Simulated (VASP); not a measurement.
Computed with revTPSS meta-GGA, VASP's PBE PAW potentials (set 64) (plane waves; VASP).

Input for VASP

### INCAR
```
SYSTEM = ZnF2
PREC = Accurate; ENCUT = 520; LREAL = F
LASPH = T
EDIFF = 1E-6; NELM = 100; ALGO = Normal
LMAXMIX = 4; LMIXTAU = T
ISMEAR = 0; SIGMA = 0.05
METAGGA = RTPSS
IBRION = 2; NSW = 60; ISIF = 3
EDIFFG = -0.02
LWAVE = F; LCHARG = F
```

### KPOINTS
```
Automatic mesh
0
Gamma
4 4 6
0 0 0
```

POSCAR:
```
ZnF2
1.0
  4.7138815112   0.0000000000   0.0000000000
  0.0000000000   4.7138815112   0.0000000000
  0.0000000000   0.0000000000   3.1398455115
Zn F
2 4
direct
  0.0000000000   0.0000000000   1.0000000000
  0.5000000000   0.5000000000   0.5000000000
  0.3031691144   0.3031691144   1.0000000000
  0.8031691144   0.1968308856   0.5000000000
  0.1968308856   0.8031691144   0.5000000000
  0.6968308856   0.6968308856   0.0000000000
```

POTCAR, in this order: Zn F (PBE.64 set). Program: vasp_std.

What VASP printed:

**OUTCAR**
```
 ion  position               nearest neighbor table
   1  0.000  0.000  0.000-   3 2.02   6 2.02   5 2.05   4 2.05   4 2.05   5 2.05
   2  0.500  0.500  0.500-   4 2.02   5 2.02   3 2.05   6 2.05   3 2.05   6 2.05
   3  0.303  0.303  0.000-   1 2.02   2 2.05   2 2.05
   4  0.803  0.197  0.500-   2 2.02   1 2.05   1 2.05
   5  0.197  0.803  0.500-   2 2.02   1 2.05   1 2.05
   6  0.697  0.697  0.000-   1 2.02   2 2.05   2 2.05
  LATTYP: Found a simple tetragonal cell.
 ALAT       =     4.7138815112
 C/A-ratio  =     0.6660849459
 Subroutine PRICEL returns:
 Original cell was already a primitive cell.
 Subroutine GETGRP returns: Found 16 space group operations
The static configuration has the point symmetry D_2h.
 The point group associated with its full space group is D_4h.
The dynamic configuration has the point symmetry D_2h.
 Subroutine INISYM returns: Found 16 space group operations
 Subroutine IBZKPT returns following result:
 Found     24 irreducible k-points:

 Following reciprocal coordinates:
            Coordinates               Weight
  0.000000  0.000000  0.000000      1.000000
  0.250000  0.000000  0.000000      4.000000
  0.500000  0.000000  0.000000      2.000000
...
```

### OSZICAR
```
       N       E                     dE             d eps       ncg     rms          rms(c)
DAV:   1     0.635622422271E+03    0.63562E+03   -0.28120E+04  1488   0.236E+03
DAV:   2     0.603584235235E+02   -0.57526E+03   -0.55239E+03  1651   0.588E+02
DAV:   3    -0.216889882570E+02   -0.82047E+02   -0.80918E+02  1740   0.235E+02
DAV:   4    -0.241868941964E+02   -0.24979E+01   -0.24913E+01  1698   0.441E+01
DAV:   5    -0.242191161709E+02   -0.32222E-01   -0.32216E-01  1740   0.470E+00    0.140E+01
DAV:   6    -0.173147518812E+02    0.69044E+01   -0.11479E+02  1488   0.127E+02    0.100E+01
DAV:   7    -0.193976762188E+02   -0.20829E+01   -0.30132E+00  2054   0.242E+01    0.720E+00
DAV:   8    -0.204544094318E+02   -0.10567E+01   -0.11472E+01  1999   0.307E+01    0.595E+00
DAV:   9    -0.189223907329E+02    0.15320E+01   -0.34849E+00  1582   0.181E+01    0.266E+00
DAV:  10    -0.191601870102E+02   -0.23780E+00   -0.80870E-01  1495   0.886E+00    0.528E-01
DAV:  11    -0.193891834140E+02   -0.22900E+00   -0.35545E-01  2255   0.773E+00    0.106E+00
DAV:  12    -0.194356548961E+02   -0.46471E-01   -0.42536E-02  1546   0.216E+00    0.481E-01
DAV:  13    -0.194260420588E+02    0.96128E-02   -0.30167E-02  1769   0.137E+00    0.120E-01
DAV:  14    -0.194338570588E+02   -0.78150E-02   -0.60490E-03  1608   0.882E-01    0.162E-01
DAV:  15    -0.194328248157E+02    0.10322E-02   -0.16468E-03  2017   0.513E-01    0.850E-02
DAV:  16    -0.194341261052E+02   -0.13013E-02   -0.42009E-04  1530   0.186E-01    0.303E-02
DAV:  17    -0.194341811199E+02   -0.55015E-04   -0.83223E-05  1768   0.857E-02    0.483E-03
DAV:  18    -0.194342666724E+02   -0.85552E-04   -0.16459E-05  1616   0.612E-02    0.536E-03
DAV:  19    -0.194342691488E+02   -0.24764E-05   -0.84131E-07  1073   0.911E-03    0.375E-03
DAV:  20    -0.194342719136E+02   -0.27649E-05   -0.14119E-06   856   0.109E-02    0.161E-03
DAV:  21    -0.194342725629E+02   -0.64928E-06   -0.36161E-07   849   0.137E-02
   1 F= -.19434273E+02 E0= -.19434273E+02  d E =-.194343E+02
       N       E                     dE             d eps       ncg     rms          rms(c)
DAV:   1    -0.194674640723E+02   -0.33192E-01   -0.66144E-01  1832   0.115E+01    0.147E+00
DAV:   2    -0.194357023899E+02    0.31762E-01   -0.11767E-01  1759   0.363E+00    0.447E-01
DAV:   3    -0.194353668997E+02    0.33549E-03   -0.59384E-03  1495   0.230E+00    0.234E-01
DAV:   4    -0.194331450444E+02    0.22219E-02   -0.16032E-03  2170   0.827E-01    0.630E-02
DAV:   5    -0.194337343078E+02   -0.58926E-03   -0.27462E-03  1502   0.583E-01    0.479E-02
DAV:   6    -0.194349757107E+02   -0.12414E-02   -0.43988E-04  1576   0.211E-01    0.572E-03
DAV:   7    -0.194349678242E+02    0.78865E-05   -0.12977E-05  1741   0.394E-02    0.770E-03
DAV:   8    -0.194349972314E+02   -0.29407E-04   -0.85980E-06  1746   0.499E-02    0.249E-03
DAV:   9    -0.194349988397E+02   -0.16083E-05   -0.25777E-06  1035   0.168E-02    0.882E-04
DAV:  10    -0.194349993786E+02   -0.53893E-06   -0.39310E-07   793   0.103E-02
   2 F= -.19434999E+02 E0= -.19434999E+02  d E =-.726816E-03
       N       E                     dE             d eps       ncg     rms          rms(c)
DAV:   1    -0.194385626712E+02   -0.35638E-02   -0.68731E-02  1840   0.369E+00    0.476E-01
DAV:   2    -0.194351515288E+02    0.34111E-02   -0.12437E-02  1750   0.117E+00    0.143E-01
DAV:   3    -0.194351580046E+02   -0.64758E-05   -0.62235E-04  1495   0.738E-01    0.748E-02
DAV:   4    -0.194349665646E+02    0.19144E-03   -0.16928E-04  2134   0.266E-01    0.201E-02
DAV:   5    -0.194350446881E+02   -0.78124E-04   -0.28989E-04  1503   0.190E-01    0.157E-02
DAV:   6    -0.194351757521E+02   -0.13106E-03   -0.48776E-05  1592   0.697E-02    0.180E-03
DAV:   7    -0.194351760346E+02   -0.28253E-06   -0.13933E-06  1081   0.124E-02
   3 F= -.19435176E+02 E0= -.19435176E+02  d E =-.903472E-03
       N       E                     dE             d eps       ncg     rms          rms(c)
DAV:   1    -0.194352402904E+02   -0.64538E-04   -0.12698E-03  1816   0.493E-01    0.668E-02
DAV:   2    -0.194351642843E+02    0.76006E-04   -0.24166E-04  1698   0.157E-01    0.199E-02
DAV:   3    -0.194351680104E+02   -0.37261E-05   -0.13081E-05  1495   0.102E-01    0.104E-02
DAV:   4    -0.194351675824E+02    0.42802E-06   -0.23968E-06  1152   0.398E-02
   4 F= -.19435168E+02 E0= -.19435168E+02  d E =-.895019E-03
       N       E                     dE             d eps       ncg     rms          rms(c)
DAV:   1    -0.194351989352E+02   -0.30925E-04   -0.57896E-04  1800   0.330E-01    0.439E-02
DAV:   2    -0.194351877513E+02    0.11184E-04   -0.94009E-05  1609   0.102E-01    0.142E-02
DAV:   3    -0.194351835047E+02    0.42466E-05   -0.58832E-06  1554   0.721E-02    0.686E-03
DAV:   4    -0.194351792128E+02    0.42920E-05   -0.13409E-06   905   0.172E-02    0.195E-03
DAV:   5    -0.194351784101E+02    0.80263E-06   -0.14693E-06   758   0.162E-02
   5 F= -.19435178E+02 E0= -.19435178E+02  d E =-.905847E-03
       N       E                     dE             d eps       ncg     rms          rms(c)
DAV:   1    -0.194349823648E+02    0.19685E-03   -0.24622E-02  1488   0.124E+00    0.388E-02
DAV:   2    -0.194352264370E+02   -0.24407E-03   -0.14975E-03  1537   0.305E-01    0.214E-02
DAV:   3    -0.194352477602E+02   -0.21323E-04   -0.16541E-05  1932   0.511E-02    0.140E-02
DAV:   4    -0.194352301604E+02    0.17600E-04   -0.23628E-06  1313   0.469E-02    0.249E-03
DAV:   5    -0.194352372630E+02   -0.71026E-05   -0.13949E-05  1488   0.356E-02    0.249E-03
DAV:   6    -0.194352416710E+02   -0.44080E-05   -0.57825E-07   744   0.707E-03    0.186E-03
DAV:   7    -0.194352402815E+02    0.13895E-05   -0.11859E-07   744   0.618E-03    0.163E-03
DAV:   8    -0.194352430600E+02   -0.27786E-05   -0.51403E-07   744   0.681E-03    0.643E-04
DAV:   9    -0.194352438640E+02   -0.80393E-06   -0.44907E-07   744   0.669E-03
   6 F= -.19435244E+02 E0= -.19435244E+02  d E =-.654538E-04
```

File OUTCAR:
```
------------------------ aborting loop because EDIFF is reached ----------------------------------------
  FORCE on cell =-STRESS in cart. coord.  units (eV):
  Direction    XX          YY          ZZ          XY          YZ          ZX
  --------------------------------------------------------------------------------------
  Total       -0.0037485     -0.0037485      0.0050977      0.0000000      0.0000000      0.0000000
  in kB       -0.0856108     -0.0856108      0.1164224      0.0000000      0.0000000      0.0000000
  external PRESSURE =      -0.0182664 kB  Pullay stress =       0.0000000 kB
  volume of cell :       70.15
      direct lattice vectors                 reciprocal lattice vectors
     4.721974390  0.000000000  0.000000000     0.211775820  0.000000000  0.000000000
    -0.000000000  4.721974390  0.000000000    -0.000000000  0.211775820  0.000000000
     0.000000000  0.000000000  3.146279189     0.000000000  0.000000000  0.317835748
 POSITION                                       TOTAL-FORCE (eV/Angst)
 -----------------------------------------------------------------------------------
     -0.00000      4.72197      0.00000        -0.000000      0.000000      0.000000
      2.36099      2.36099      1.57314         0.000000      0.000000      0.000000
      1.43259      1.43259      0.00000         0.009162      0.009162     -0.000000
      3.79358      0.92840      1.57314         0.009162     -0.009162      0.000000
      0.92840      3.79358      1.57314        -0.009162      0.009162      0.000000
      3.28938      3.28938      3.14628        -0.009162     -0.009162      0.000000
 -----------------------------------------------------------------------------------
    total drift:                                0.000000     -0.000000      0.000000
  FREE ENERGIE OF THE ION-ELECTRON SYSTEM (eV)
  ---------------------------------------------------
  free  energy   TOTEN  =       -19.4352438640 eV

  energy  without entropy=      -19.4352438640  energy(sigma->0) =      -19.43524386

 reached required accuracy - stopping structural energy minimisation
```
(Selected blocks of OUTCAR.)

### CONTCAR
```
ZnF2
   1.00000000000000
     4.7219743901107512    0.0000000000000000    0.0000000000000000
    -0.0000000000000000    4.7219743901107512    0.0000000000000000
     0.0000000000000000    0.0000000000000000    3.1462791888575756
  Zn              F
     2     4
Direct
     0.0000000000000000    1.0000000000000000    0.0000000000000000
     0.5000000000000000    0.5000000000000000    0.5000000000000000
     0.3033883596114588    0.3033883596114588    0.0000000000000000
     0.8033883596114587    0.1966116403885412    0.5000000000000000
     0.1966116403885412    0.8033883596114587    0.5000000000000000
     0.6966116403885413    0.6966116403885413    1.0000000000000000
```

The compound is ZnF2 in the rutile structure. This run relaxes it. Symmetry was kept, so distortions that lower it aren't found. The start is the result of an earlier pass.
